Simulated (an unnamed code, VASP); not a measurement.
**PN (honeycomb PN, 2 layers, AB stacking) in two plane-wave programs**

Wanted: the spread between two codes on one cell, functional and k mesh. Of the first pair: The structure shown is the start of the unnamed-code relaxation below; VASP solves that cell, so the two are compared at the walk's first step.

Main program and level: unnamed code; plane waves, with VASP 6.6.1 beside it; PBE with D3(BJ).

### Step 1. Set-up

The cell holds 4 atoms: 2 N and 2 P. Its edges and angles: a = 2.730 Å, b = 2.730 Å, c = 22.020 Å, α = 90.0°, β = 90.0°, γ = 120.0°. Vacuum lies along c.

As a file:

```cif
data_structure
_symmetry_space_group_name_H-M 'P 1'
_symmetry_Int_Tables_number 1
_cell_length_a 2.7300
_cell_length_b 2.7300
_cell_length_c 22.0200
_cell_angle_alpha 90.000
_cell_angle_beta 90.000
_cell_angle_gamma 120.000
_cell_volume 142.13
loop_
_atom_site_label
_atom_site_type_symbol
_atom_site_fract_x
_atom_site_fract_y
_atom_site_fract_z
_atom_site_occupancy
N1 N 0.66667 0.33333 0.38601 1
N2 N 0.00000 0.00000 0.57493 1
P3 P 0.33333 0.66667 0.42507 1
P4 P 0.66667 0.33333 0.61399 1
```

### Step 2. The unnamed code: relaxation, PBE with D3(BJ)

The unnamed code runs on its default PAW (the set named soft_2) files.

The two programs are compared at the cell with which this relaxation starts, whose forces are those of its first step.

File input.yaml:

```yaml
crystal:
  lattice:
    - [2.73, 0.0, 0.0]
    - [-1.365, 2.3642493523, 0.0]
    - [0.0, 0.0, 22.02]
  atoms:
    - { symbol: "N", position: [0.6666666667, 0.3333333333, 0.3860127157] }
    - { symbol: P, position: [0.3333333333, 0.6666666667, 0.4250681199] }
    - { symbol: "N", position: [0.0, 0.0, 0.5749318801] }
    - { symbol: P, position: [0.6666666667, 0.3333333333, 0.6139872843] }
kpoints:
  mp_grid: { grid: [12, 12, 1] }
hamiltonian:
  xc: pbe
  dispersion: d3bj
scf:
  occupations: { method: fermi_dirac, width: 0.05 }
  convergence: { dr2_threshold: 1.0e-08 }
efield:
  axis: 3
  dipole_correction: true
  ramp_position: 0.97
  ramp_width: 0.04
relax:
  f_tol: 0.01
  cell: { fix: [c, alpha, beta] }
output:
  write_potential: true
  write_density: true
  volumetric_format: npy
```

Run with:

```sh
> dft run input.yaml --threads 4 --pin off --max-ram 8192MiB --backend cpu --events-out ev --progress --plain --runs-dir out
```

Numbers of over 12 decimals in the logs are rounded to 6 here.

The program printed:

```text
Warning: relax.cell: scf.convergence.dr2_threshold = 1e-8 eV is looser than the 4e-10 eV advised for a relaxation that steers and ends on the stress (1e-10 eV for each atom of the cell: 4). What an SCF threshold leaves in a stress goes as its square root, and in the free energy as the threshold itself, and one threshold admits the most on a small cell: [figures from the program's tests cut] Set scf.convergence.dr2_threshold to 4e-10 eV or tighter. The threshold is an SCF's pass mark: one that does not reach it within its budget of iterations ends unconverged, or closes short of it on a stop that the run arms, and scf.convergence.dr2_threshold's page says what that costs each kind of run
Engine: dft, aarch64-unknown-linux-gnu
Pseudopotentials: kind: paw
Pseudopotential: N, paw, valence charge 5, recommended cutoff 420 eV (normal), N.paw
Pseudopotential: P, paw, valence charge 5, recommended cutoff 420 eV (normal), P.paw
Functional definition: PBE
  parameter kappa = 0.804
  parameter beta = 0.066725
  exchange = pbe_x(kappa = kappa, mu = beta*pi^2/3)
  correlation = pbe_c(beta = beta)
Crystal: 4 atoms, lattice volume = 142.126 Å³
Basis set: ecut = 420 eV, 2803 PW (Γ), exchange–correlation on 40×40×300 points (8 copies of the dense FFT grid, shifted against one another)
Bands: 14, of which v1, the nominal top of the filled ones, is band 10 counted from 1 (9 counted from 0)
Symmetry: 6 space group operations
Space group: P3m1 (ITA 156), of the structure as read, at distance tolerance 5.2e-5 Å
k-points: 19 of 144 (time reversal used)
Non-local potential: N, projectors of the file, l = 0: 2, l = 1: 2, l = 2: 1
Non-local potential: P, projectors of the file, l = 0: 2, l = 1: 2, l = 2: 2
PAW form: soft (Blöchl's): semilocal exchange-correlation on the pseudo side does not see the compensation charge
PAW one-centre angular grid: N, 110 points (default); XC on 64 Gauss nodes
PAW one-centre angular grid: P, 110 points (default); XC on 64 Gauss nodes
Initial density: superposition of atomic densities (neutral atoms: chi_scale 0, normalization atom), corrected by the library's trained network
Initial wavefunctions: pseudopotential atomic-orbital guess
Functional: x = pbe(κ = 0.804, μ = 0.219515), c = pbe(β = 0.066725)
SCF iter   1: F=—  HF=-2278.880091 eV  |F-HF|=—  |Δ(HF+E_count)|=         —  Δρ=6.50e-3  dr2=8.33e-2  ethr=1.77e-3  p=0.053 e·Å  D=6.69e-2 V/Å  ΔV_dip=-1.47 eV  dr2_dipole=6.74e-3  V_vac-E_F(+/−)=4.79/6.26 eV  ⟨swp⟩=9.2  Hψ=2313  notcnv=0
efield: sawtooth ramp at fractional position 0.9700 (set: `efield.ramp_position`, or a place that a band, a saddle search or an elastic batch's reference lends), width 0.0400; the density the first Hamiltonian is built on has a dipole p = 0.053 e·Å; the dipole correction subtracts the counter field D = 6.69e-2 V/Å, which shifts the + side's vacuum level by -1.47 eV against the − side's; the planar-averaged density in the ramp window peaks in size at 7.3e-5 e/Å³
preconditioner: auto → none  [insulator: Δε(μ)=0.702 eV  Ē_g=12.085 eV  σ=0.050 eV  W_gap=1.00  n_scr=12 (ndim 8)  ℏωp=13.9 eV  f_vac=0.604  D(μ)=0.00/eV (n_scr^D=0)  ε∞_Penn≈2.3]
SCF iter   2: F=—  HF=-2278.883775 eV  |F-HF|=—  |Δ(HF+E_count)|=   3.68e-3  Δρ=6.01e-3  dr2=1.18e-1  ethr=4.17e-4  p=0.001 e·Å  D=1.37e-3 V/Å  ΔV_dip=-0.03 eV  dr2_dipole=3.26e-2  V_vac-E_F(+/−)=5.94/5.97 eV  ⟨swp⟩=4.4  Hψ=792  notcnv=0
SCF iter   3: F=—  HF=-2278.859938 eV  |F-HF|=—  |Δ(HF+E_count)|=   2.38e-2  Δρ=2.14e-3  dr2=8.19e-3  ethr=4.17e-4  p=0.048 e·Å  D=6.16e-2 V/Å  ΔV_dip=-1.36 eV  dr2_dipole=8.05e-4  V_vac-E_F(+/−)=5.21/6.57 eV  ⟨swp⟩=3.2  Hψ=648  notcnv=0
SCF iter   4: F=—  HF=-2278.859043 eV  |F-HF|=—  |Δ(HF+E_count)|=   8.94e-4  Δρ=8.30e-4  dr2=5.53e-4  ethr=4.10e-5  p=0.046 e·Å  D=5.85e-2 V/Å  ΔV_dip=-1.29 eV  dr2_dipole=1.11e-7  V_vac-E_F(+/−)=5.33/6.62 eV  ⟨swp⟩=2.9  Hψ=500  notcnv=0
SCF iter   5: F=—  HF=-2278.859308 eV  |F-HF|=—  |Δ(HF+E_count)|=   2.65e-4  Δρ=3.14e-4  dr2=4.21e-4  ethr=2.76e-6  p=0.049 e·Å  D=6.26e-2 V/Å  ΔV_dip=-1.38 eV  dr2_dipole=2.99e-7  V_vac-E_F(+/−)=5.35/6.72 eV  ⟨swp⟩=2.4  Hψ=524  notcnv=0
SCF iter   6: F=—  HF=-2278.859247 eV  |F-HF|=—  |Δ(HF+E_count)|=   6.11e-5  Δρ=8.24e-5  dr2=5.94e-6  ethr=2.11e-6  p=0.049 e·Å  D=6.26e-2 V/Å  ΔV_dip=-1.38 eV  dr2_dipole=5.03e-7  V_vac-E_F(+/−)=5.33/6.71 eV  ⟨swp⟩=2.0  Hψ=342  notcnv=0
SCF iter   7: F=—  HF=-2278.859243 eV  |F-HF|=—  |Δ(HF+E_count)|=   3.66e-6  Δρ=3.11e-5  dr2=7.05e-7  ethr=2.97e-8  p=0.049 e·Å  D=6.30e-2 V/Å  ΔV_dip=-1.39 eV  dr2_dipole=6.02e-9  V_vac-E_F(+/−)=5.33/6.72 eV  ⟨swp⟩=2.8  Hψ=566  notcnv=0
[...]
SCF iter   5: F=—  HF=-2278.866746 eV  |F-HF|=—  |Δ(HF+E_count)|=   3.79e-7  Δρ=9.48e-6  dr2=2.30e-7  ethr=6.67e-9  p=0.052 e·Å  D=6.72e-2 V/Å  ΔV_dip=-1.48 eV  dr2_dipole=2.77e-8  V_vac-E_F(+/−)=5.31/6.79 eV  ⟨swp⟩=2.1  Hψ=339  notcnv=0
SCF iter   6: F=—  HF=-2278.866746 eV  |F-HF|=—  |Δ(HF+E_count)|=   2.20e-8  Δρ=3.16e-6  dr2=2.84e-8  ethr=1.15e-9  p=0.052 e·Å  D=6.73e-2 V/Å  ΔV_dip=-1.48 eV  dr2_dipole=5.37e-9  V_vac-E_F(+/−)=5.31/6.79 eV  ⟨swp⟩=2.1  Hψ=369  notcnv=0
SCF iter   7: F=-2278.866746 eV  HF=-2278.866746 eV  |F-HF|=2.11e-10  |Δ(HF+E_count)|=   4.40e-9  Δρ=7.95e-7  dr2=6.66e-10  ethr=5.00e-11  p=0.052 e·Å  D=6.73e-2 V/Å  ΔV_dip=-1.48 eV  dr2_dipole=1.74e-11  V_vac-E_F(+/−)=5.31/6.79 eV  ⟨swp⟩=10.3  Hψ=1958  notcnv=0
SCF 8 converged in 7 iterations: F = -2278.866746 eV  dr2 = 6.66e-10
relax step   8: F+E_penalty+E_count = -2278.86674629 eV  Δ(F+E_penalty+E_count) = -8.893e-5 eV  max|allowed force component| = 1.676e-3 eV/Å  Δτ_max = 0.0003 Å  P = -0.012 GPa  Ω = 140.487 Å³  energy of the carried Pulay correction = +6.706e-5 eV  fix = [c, alpha, beta]  reactions: c -0.008 GPa  (7 SCF iters, accepted)
iter 1 solved again at ethr=9.38e-7 eV; its pass at ethr=3.10e-3 eV (dr2=1.88e-4 eV) is discarded
SCF iter   1: F=—  HF=-2278.866690 eV  |F-HF|=—  |Δ(HF+E_count)|=         —  Δρ=3.07e-6  dr2=7.11e-9  ethr=9.38e-7  p=0.052 e·Å  D=6.73e-2 V/Å  ΔV_dip=-1.48 eV  dr2_dipole=4.23e-11  V_vac-E_F(+/−)=5.31/6.79 eV  ⟨swp⟩=4.2  Hψ=3284  notcnv=0
efield: sawtooth ramp at fractional position 0.9700 (set: `efield.ramp_position`, or a place that a band, a saddle search or an elastic batch's reference lends), width 0.0400; the density the first Hamiltonian is built on has a dipole p = 0.052 e·Å; the dipole correction subtracts the counter field D = 6.73e-2 V/Å, which shifts the + side's vacuum level by -1.48 eV against the − side's; the planar-averaged density in the ramp window peaks in size at 5.6e-7 e/Å³
eigensolver tolerance schedule: the retry pair's looser diagonalisation over-reported the residual by 26389.34 of it (diagonalisation noise at an unbounded share of the residual, at the tolerance the schedule requests for it); recorded, not acted on — ethr = c·dr2/N_el stays at c = 1.0e-1
preconditioner: auto → none  [insulator: Δε(μ)=0.985 eV  Ē_g=12.251 eV  σ=0.050 eV  W_gap=1.00  n_scr=12 (ndim 8)  ℏωp=14.0 eV  f_vac=0.596  D(μ)=0.00/eV (n_scr^D=0)  ε∞_Penn≈2.3]
SCF iter   2: F=—  HF=-2278.866695 eV  |F-HF|=—  |Δ(HF+E_count)|=   5.21e-6  Δρ=3.30e-6  dr2=1.72e-8  ethr=3.56e-11  p=0.052 e·Å  D=6.73e-2 V/Å  ΔV_dip=-1.48 eV  dr2_dipole=1.41e-9  V_vac-E_F(+/−)=5.31/6.79 eV  ⟨swp⟩=16.1  Hψ=2788  notcnv=0
SCF iter   3: F=-2278.866695 eV  HF=-2278.866695 eV  |F-HF|=8.90e-10  |Δ(HF+E_count)|=   2.94e-9  Δρ=1.16e-6  dr2=1.41e-9  ethr=3.56e-11  p=0.052 e·Å  D=6.73e-2 V/Å  ΔV_dip=-1.48 eV  dr2_dipole=3.08e-10  V_vac-E_F(+/−)=5.31/6.79 eV  ⟨swp⟩=7.9  Hψ=1957  notcnv=0
SCF 9 converged in 3 iterations: F = -2278.866695 eV  dr2 = 1.41e-9
relax step   9: F+E_penalty+E_count = -2278.86669488 eV  Δ(F+E_penalty+E_count) = +5.141e-5 eV  max|allowed force component| = 1.711e-3 eV/Å  Δτ_max = 0.0000 Å  P = -0.013 GPa  Ω = 140.487 Å³  fix = [c, alpha, beta]  reactions: c -0.008 GPa  stress off target by 1.52e-2 GPa on what of the cell is left free  SCF on the basis re-selected at this cell (its energy is not comparable with the rows above)  (3 SCF iters)
basis re-selected at this cell: Δ(F+E_penalty+E_count) = +5.141e-5 eV, ΔP = -0.000 GPa vs the last step (what re-selecting the basis moved, of the pressure what is left beyond the Pulay correction that the steps carried, after the strain that the cell walked since its last selection, with what the two solves' SCF thresholds leave and, on support functions, any second-order correction that the steps lacked; it is no m [...]
WARN: The output density's exchange-correlation potential varies sharply where the density is thin. Do not read a vacuum level from v_tot or v_xc, or from such a field of the output density. On a cell that repeats whose density bears no net charge and no dipole along the vacuum's axis use v_es (v_loc + v_h of the components); under efield.dipole_correction with no amplitude use v_es + v_field, which holds any externa [...]
SCF converged after 3 iterations
Free energy (F): -2278.866695 eV
Harris-Foulkes:  -2278.866695 eV  (|F-HF|=8.90e-10)
Internal energy: -2278.866689 eV  (E = F + TS)
E sigma→0 (E₀):  -2278.866692 eV
Entropy (-TS):   -0.000006 eV (-0.002 meV/atom)
Fermi energy:    -1.061479 eV
Dipole field:    D = 0.067266 V/Å  (p = 0.052224 e·Å, saw-weighted, corrected)
Work function:   Φ+ = 5.3133 eV   Φ− = 6.7945 eV
Levels:          The Fermi level and band energies are counted from a zero that moves with the ramp; work functions are not
--- Per-component energies (eV) ---
  E_band       = -187.673055
  E_kinetic    = 406.546148
  E_local      = -9495.587519  (includes V_loc(G=0)·N_el)
  E_nonlocal   = 158.026835
  E_hartree    = 4535.822976
  E_xc         = -244.176363
  E_vxc        = -275.629513  (∫ρ·V_xc dr)
  E_paw        = -1392.305907  (= ΣΔE_a)
  E_vpaw       = -52.382208  (= ΣTr[D̂ρ^β])
  E_aug_tail   = 0.000187  (compensation charges beyond the density's cutoff)
  E_efield     = 0.001756  (sawtooth field / dipole correction)
  E_vefield    = -0.292726  (∫n·V_field dr)
  E_ewald      = 3753.559700
  E_disp       = -0.754503  (pairwise vdW)
  E_smearing   = -0.000006  (= −TS)
  E_closure    = 0.000000  (closes the sum)
  Σ components = -2278.866695   (vs F -2278.866695, Δ=0.00e0)
--- Forces (eV/Å), atoms counted from 1 ---
  atom   1  N     -0.00000000     0.00000000     0.00136663
  atom   2  P      0.00000000     0.00000000    -0.00143817
  atom   3  N      0.00000000     0.00000000     0.00171466
  atom   4  P      0.00000000     0.00000000    -0.00162820
  max |Σ_I F_I| component: 1.49e-5 eV/Å
--- Stress (GPa, compression-positive) ---
       -0.015205       0.000000       0.000000
        0.000000      -0.015205       0.000000
        0.000000       0.000000      -0.008040
  P = ⅓ Tr σ = -0.0128 GPa (-0.128 kbar)
--- Band table (eV; the first three rows and the last of 19) ---
  k-point 0: bands = [... 6 lower, -4.0148, -4.0148, -3.4619, -2.1923, 2.3837, 3.3651, 3.9695, 4.4537]
  k-point 1: bands = [... 6 lower, -4.8098, -4.2038, -3.2871, -2.0471, 2.8036, 3.7665, 3.9549, 4.3024]
  k-point 2: bands = [... 6 lower, -5.4425, -4.6680, -2.9874, -1.8172, 2.4907, 3.2582, 3.9276, 5.0214]
  k-point 18: bands = [... 6 lower, -5.3138, -4.5298, -3.2756, -2.5552, -0.0690, 0.6689, 3.6578, 4.3312]
--- Relaxed structure (7 steps of the walk, 6 accepted, 2 SCFs on fresh bases) ---
  F+E_penalty+E_count = -2278.86669488 eV   max|allowed force component| = 1.711e-3 eV/Å   (the final SCF, on the basis selected at the relaxed cell)
  cell:  # Å, volume = 140.4873 Å³
    - [2.714217, 0, 0]
    - [-1.357108, 2.350581, 0]
    - [0, 0, 22.02]
  atoms:
    - { symbol: N, position: [0.666667, 0.333333, 0.382699] }
    - { symbol: P, position: [0.333333, 0.666667, 0.422177] }
    - { symbol: N, position: [-2.3129646347434483e-17, -1.8503717076008884e-17, 0.577855] }
    - { symbol: P, position: [0.666667, 0.333333, 0.617269] }
```

Elapsed: 12 s, on 4 threads of Arm Neoverse V2, shared host; peak memory 0.46 GiB.

(Continued in part 2 of 2.)

[Lines on the potential files, build, host, timing and source positions are cut from VASP's logs without a mark.]

[Logs are printed without paths, hosts, clocks, repeated set-up lines and the standing remarks that a program may print on its own settings, such as how far it seeks lower states.]

[Hosts, paths, dates, database ids (printed as entryN), source tags and the programs' standing remarks are cut or masked in the printed files.]

[VASP runs that did not converge can be left out without a line of their own.]
